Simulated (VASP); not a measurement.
# MgZr2 under changes of volume

One of the cells (25.867 Å³/atom); the others are scaled copies at fixed shape and fractional positions:

```
Mg Zr
1.0
     0.00000    3.38543    3.38543
     3.38543    0.00000    3.38543
     3.38543    3.38543    0.00000
Mg Zr
1 2
Direct
  0.00000 0.00000 0.00000
  0.25000 0.25000 0.25000
  0.75000 0.75000 0.75000
```

The cell was built by a generator and needn't be a form met in nature.

* Program: VASP 6.6.1
* Functional: PBE
* Potentials or basis: VASP PAW PBE potentials, release 64 (Mg, Zr_sv)
* Cutoff: 520 eV
* k mesh: 7 × 7 × 7
* Occupations: fermi-dirac, width 0.05 eV
* Spin: no spin polarisation

```tsv
volume (Å³/atom)	energy over the lowest point (meV/atom)	pressure (GPa)
23.839	18.65	4.3
24.346	7.42	2.8
24.853	?	?
25.867	0.00	-1.1
26.375	5.03	-2.1
26.882	13.29	-3.1
```

**Question.** What does the run at 24.853 Å³/atom give?

**Answer.** Energy over the lowest point 0.83 meV/atom; pressure 1.4 GPa.

Worked out: A Birch-Murnaghan fit of order 3 (a polynomial in V^(-2/3)) to the other rows has its minimum at 25.41 Å³/atom with B0 = V·E''(V) = 61 GPa and B' = 3.6. It gives 0.84 meV/atom at 24.853 Å³/atom, against the run's 0.83, and -dE/dV = 1.4 GPa, against 1.4.

Energies are extrapolated to zero smearing.

Time and hardware: 6 timed runs behind this (PBE equation of state; inputs of 3 atoms) took 19 to 26 s of wall time each (median 24 s), on one MPI rank of AMD EPYC 9R45 (Zen 5). Launch command: `mpirun -np 1 vasp_std > vasp.out`. The hosts were shared with other jobs, which can slow a run.
